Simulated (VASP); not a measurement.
VASP input:

**KPOINTS**
```
Automatic mesh
0
Gamma
6 6 6
0 0 0
```

**INCAR**
```
SYSTEM = SrSe
PREC = Accurate
ENCUT = 400
EDIFF = 1E-6
NELM = 100
ALGO = Normal
LREAL = .FALSE.
LASPH = .TRUE.
ISMEAR = 0
SIGMA = 0.05
LMAXMIX = 4
LWAVE = .FALSE.
LCHARG = .FALSE.
ISIF = 2
METAGGA = R2SCAN
LEPSILON = .TRUE.
```

File POSCAR:
```
SrSe
1
    0.0000000000     3.1200000000     3.1200000000
    3.1200000000     0.0000000000     3.1200000000
    3.1200000000     3.1200000000     0.0000000000
Sr Se
1 1
Direct
  0.0000000000   0.0000000000   0.0000000000
  0.5000000000   0.5000000000   0.5000000000
```

POTCAR, in this order: Sr_sv Se (PBE.64 set). Program: vasp_std.

The resulting files:

standard output:
```
 POSCAR found type information on POSCAR SrSe
 POSCAR found :  2 types and       2 ions
 Reading from existing POTCAR
 Reading from existing POTCAR

 -----------------------------------------------------------------------------
|                                                                             |
|               ----> ADVICE to this user running VASP <----                  |
|                                                                             |
|     You enforced a specific xc type in the INCAR file but a different       |
|     type was found in the POTCAR file.                                      |
|     I HOPE YOU KNOW WHAT YOU ARE DOING!                                     |
|                                                                             |
 -----------------------------------------------------------------------------

 LDA part: xc-table for (None), standard interpolation
 POSCAR, INCAR and KPOINTS ok, starting setup
 WAVECAR not read
 entering main loop
       N       E                     dE             d eps       ncg     rms          rms(c)
DAV:   1     0.404652624152E+02    0.40465E+02   -0.66559E+03   384   0.100E+03
DAV:   2    -0.344861200931E+02   -0.74951E+02   -0.69499E+02   476   0.201E+02
DAV:   3    -0.383753818542E+02   -0.38893E+01   -0.38601E+01   520   0.452E+01
DAV:   4    -0.386180582739E+02   -0.24268E+00   -0.24242E+00   612   0.936E+00
DAV:   5    -0.386198368872E+02   -0.17786E-02   -0.17783E-02   508   0.102E+00    0.138E+01
DAV:   6    -0.341611725578E+02    0.44587E+01   -0.21643E+00   556   0.950E+00    0.884E+00
DAV:   7    -0.341547865029E+02    0.63861E-02   -0.59610E-01   472   0.528E+00    0.197E+00
DAV:   8    -0.341533104694E+02    0.14760E-02   -0.33003E-02   464   0.143E+00    0.940E-01
DAV:   9    -0.341532042570E+02    0.10621E-03   -0.97676E-03   448   0.605E-01    0.279E-01
DAV:  10    -0.341532825378E+02   -0.78281E-04   -0.33807E-04   496   0.138E-01    0.977E-02
DAV:  11    -0.341533964016E+02   -0.11386E-03   -0.10502E-04   448   0.111E-01    0.256E-02
DAV:  12    -0.341533993061E+02   -0.29044E-05   -0.87337E-06   616   0.189E-02    0.119E-02
DAV:  13    -0.341533998791E+02   -0.57303E-06   -0.10232E-06   348   0.112E-02
   1 F= -.34153400E+02 E0= -.34153400E+02  d E =-.148802E-15

 -----------------------------------------------------------------------------
|                                                                             |
|     EEEEEEE  RRRRRR   RRRRRR   OOOOOOO  RRRRRR      ###     ###     ###     |
|     E        R     R  R     R  O     O  R     R     ###     ###     ###     |
|     E        R     R  R     R  O     O  R     R     ###     ###     ###     |
|     EEEEE    RRRRRR   RRRRRR   O     O  RRRRRR       #       #       #      |
|     E        R   R    R   R    O     O  R   R                               |
|     E        R    R   R    R   O     O  R    R      ###     ###     ###     |
|     EEEEEEE  R     R  R     R  OOOOOOO  R     R     ###     ###     ###     |
|                                                                             |
|     You have switched on METAGGA and linear-response routines. This         |
|     combination is currently not supported. If you have selected            |
|     LEPSILON=.TRUE., you can try using LCALCEPS=.TRUE. instead. In all      |
|     other cases, VASP will stop. SOOO sorry...                              |
|                                                                             |
|       ---->  I REFUSE TO CONTINUE WITH THIS SICK JOB ... BYE!!! <----       |
|                                                                             |
 -----------------------------------------------------------------------------
```

Read input and log: which fault does this run have?
A) POTIM is too large for the ionic optimiser
B) a hybrid functional was run with ALGO = VeryFast
C) LEPSILON was set with a meta-GGA
D) ICHARG = 11 asks for a fixed density, but there is no CHGCAR

C, LEPSILON was set with a meta-GGA. VASP stops with an error: You have switched on METAGGA and linear-response routines. This combination is currently not supported. If you have selected LEPSILON=.TRUE., you can try using LCALCEPS=.TRUE. instead. In all other cases, VASP will stop. SOOO sorry... ----> I REFUSE TO CONTINUE WITH THIS SICK JOB ... BYE!!! <----

To mend it, use a GGA with LEPSILON, or finite fields (LCALCEPS) with the meta-GGA. The plain static run on this cell (PBE GGA, plane waves, VASP's PBE PAW potentials (set 64)) converges, and its OSZICAR ends with
```
   1 F= -.92625615E+01 E0= -.92625615E+01  d E =-.692061E-22
```

The compound is SrSe in the rock salt structure. The cell was not relaxed at this level.
